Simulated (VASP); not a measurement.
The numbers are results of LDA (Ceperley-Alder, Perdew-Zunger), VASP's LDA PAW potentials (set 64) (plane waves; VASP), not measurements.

The input files of a VASP run:

### INCAR
```
! general
SYSTEM   =  CdSe
PREC     =  Accurate
ENCUT    =  520
LREAL    =  .False.
LASPH    =  .True.

! electronic loop
EDIFF    =  1E-7
NELM     =  100
ALGO     =  Normal
LMAXMIX  =  4

! smearing
ISMEAR   =  0
SIGMA    =  0.05

! ions
ISIF     =  2

! output
LWAVE    =  .False.
LCHARG   =  .False.
```

File KPOINTS:
```
Automatic mesh
0
Gamma
8 8 8
0 0 0
```

**POSCAR**
```
CdSe
1
    0.0000000000     2.9506736503     2.9506736503
    2.9506736503     0.0000000000     2.9506736503
    2.9506736503     2.9506736503     0.0000000000
Cd Se
1 1
Direct
  0.0000000000   0.0000000000   0.0000000000
  0.2500000000   0.2500000000   0.2500000000
```

POTCAR, in this order: Cd Se (LDA.64 set). Program: vasp_std.

The run wrote:

File OUTCAR:
```
 ion  position               nearest neighbor table
   1  0.000  0.000  0.000-   2 2.56   2 2.56   2 2.56   2 2.56
   2  0.250  0.250  0.250-   1 2.56   1 2.56   1 2.56   1 2.56
  LATTYP: Found a face centered cubic cell.
 ALAT       =     5.9013473006
 Subroutine PRICEL returns:
 Original cell was already a primitive cell.
 Subroutine GETGRP returns: Found 24 space group operations
The static configuration has the point symmetry T_d .
The dynamic configuration has the point symmetry T_d .
 Subroutine INISYM returns: Found 24 space group operations
 Subroutine IBZKPT returns following result:
 Found     29 irreducible k-points:

 Following reciprocal coordinates:
            Coordinates               Weight
  0.000000  0.000000  0.000000      1.000000
  0.125000  0.000000  0.000000      8.000000
  0.250000  0.000000  0.000000      8.000000
  0.375000  0.000000  0.000000      8.000000
  0.500000  0.000000  0.000000      4.000000
  0.125000  0.125000  0.000000      6.000000
  0.250000  0.125000  0.000000     24.000000
  0.375000  0.125000  0.000000     24.000000
  0.500000  0.125000  0.000000     24.000000
 -0.375000  0.125000  0.000000     24.000000
 -0.250000  0.125000  0.000000     24.000000
 -0.125000  0.125000  0.000000     12.000000
  0.250000  0.250000  0.000000      6.000000
  0.375000  0.250000  0.000000     24.000000
  0.500000  0.250000  0.000000     24.000000
 -0.375000  0.250000  0.000000     24.000000
 -0.250000  0.250000  0.000000     12.000000
  0.375000  0.375000  0.000000      6.000000
  0.500000  0.375000  0.000000     24.000000
 -0.375000  0.375000  0.000000     12.000000
  0.500000  0.500000  0.000000      3.000000
  0.375000  0.250000  0.125000     24.000000
  0.500000  0.250000  0.125000     48.000000
 -0.375000  0.250000  0.125000     24.000000
  0.500000  0.375000  0.125000     24.000000
 -0.375000  0.375000  0.125000     48.000000
 -0.250000  0.375000  0.125000     24.000000
 -0.375000  0.500000  0.125000     12.000000
 -0.250000  0.500000  0.250000      6.000000
   k-points           NKPTS =     29   k-points in BZ     NKDIM =     29   number of bands    NBANDS=     13
   number of dos      NEDOS =    301   number of ions     NIONS =      2
   total plane-waves  NPLWV =  32768
   dimension x,y,z NGX =    32 NGY =   32 NGZ =   32
   dimension x,y,z NGXF=    64 NGYF=   64 NGZF=   64
   ions per type =               1   1
   PREC   = accura    normal or accurate (medium, high low for compatibility)
   ISTART =      0    job   : 0-new  1-cont  2-samecut
   ICHARG =      2    charge: 1-file 2-atom 10-const
   ISPIN  =      1    spin polarized calculation?
   LNONCOLLINEAR =      F non collinear calculations
   LSORBIT =      F    spin-orbit coupling
   INIWAV =      1    electr: 0-lowe 1-rand  2-diag
   ENCUT  =  520.0 eV  38.22 Ry    6.18 a.u.   7.76  7.76  7.76*2*pi/ulx,y,z
   NELM   =    100;   NELMIN=  2; NELMDL= -5     # of ELM steps
   EDIFF  = 0.1E-06   stopping-criterion for ELM
   LREAL  =      F    real-space projection
   NLSPLINE    = F    spline interpolate recip. space projectors
   LMAXMIX     =    4 max onsite mixed and CHGCAR
   VOSKOWN=      0    Vosko Wilk Nusair interpolation
   EDIFFG = 0.1E-05   stopping-criterion for IOM
   NSW    =      0    number of steps for IOM
   NBLOCK =      1;   KBLOCK =      1    inner block; outer block
   IBRION =     -1    ionic relax: 0-MD 1-quasi-New 2-CG
   NFREE  =      0    steps in history (QN), initial steepest desc. (CG)
   ISIF   =      2    stress and relaxation
   ISYM   =      2    0-nonsym 1-usesym 2-fastsym
   TEIN   =    0.0    initial temperature
   TEBEG  =    0.0;   TEEND  =   0.0 temperature during run
   SMASS  =  -3.00    Nose mass-parameter (am)
...
```

File OSZICAR:
```
       N       E                     dE             d eps       ncg     rms          rms(c)
DAV:   1     0.112886828794E+03    0.11289E+03   -0.92077E+03   762   0.127E+03
DAV:   2    -0.249181220355E+01   -0.11538E+03   -0.11078E+03   874   0.300E+02
DAV:   3    -0.707160723946E+01   -0.45798E+01   -0.45695E+01   889   0.622E+01
DAV:   4    -0.709440091128E+01   -0.22794E-01   -0.22792E-01   824   0.443E+00
DAV:   5    -0.709453384237E+01   -0.13293E-03   -0.13293E-03   889   0.303E-01    0.800E+00
DAV:   6    -0.675461126131E+01    0.33992E+00   -0.63559E-01  1090   0.120E+01    0.596E+00
DAV:   7    -0.672521195596E+01    0.29399E-01   -0.15708E-01   819   0.324E+00    0.234E+00
DAV:   8    -0.672241734386E+01    0.27946E-02   -0.17981E-02   779   0.210E+00    0.239E-01
DAV:   9    -0.672209928591E+01    0.31806E-03   -0.22190E-03   854   0.788E-01    0.613E-02
DAV:  10    -0.672207357268E+01    0.25713E-04   -0.18062E-04   834   0.223E-01    0.314E-02
DAV:  11    -0.672207755788E+01   -0.39852E-05   -0.18974E-05   794   0.454E-02    0.118E-02
DAV:  12    -0.672207712053E+01    0.43735E-06   -0.33944E-06   844   0.312E-02    0.477E-03
DAV:  13    -0.672207713216E+01   -0.11631E-07   -0.20942E-07   587   0.737E-03
   1 F= -.67220771E+01 E0= -.67220771E+01  d E =-.952381E-15
```

### OUTCAR
```
------------------------ aborting loop because EDIFF is reached ----------------------------------------
  FORCE on cell =-STRESS in cart. coord.  units (eV):
  Direction    XX          YY          ZZ          XY          YZ          ZX
  --------------------------------------------------------------------------------------
  Total        1.3285237      1.3285237      1.3285237      0.0000000      0.0000000      0.0000000
  in kB       41.4272731     41.4272731     41.4272731      0.0000000      0.0000000      0.0000000
  external PRESSURE =      41.4272731 kB  Pullay stress =       0.0000000 kB
  volume of cell :       51.38
      direct lattice vectors                 reciprocal lattice vectors
     0.000000000  2.950673650  2.950673650    -0.169452830  0.169452830  0.169452830
     2.950673650  0.000000000  2.950673650     0.169452830 -0.169452830  0.169452830
     2.950673650  2.950673650  0.000000000     0.169452830  0.169452830 -0.169452830
  FREE ENERGIE OF THE ION-ELECTRON SYSTEM (eV)
  ---------------------------------------------------
  free  energy   TOTEN  =        -6.7220771322 eV

  energy  without entropy=       -6.7220771322  energy(sigma->0) =       -6.72207713
```
(Selected blocks of OUTCAR.)

The compound is CdSe in the zinc blende structure, whereas wurtzite is the usual form. This cell is one point of a volume scan, at 0.94 of the reference volume.
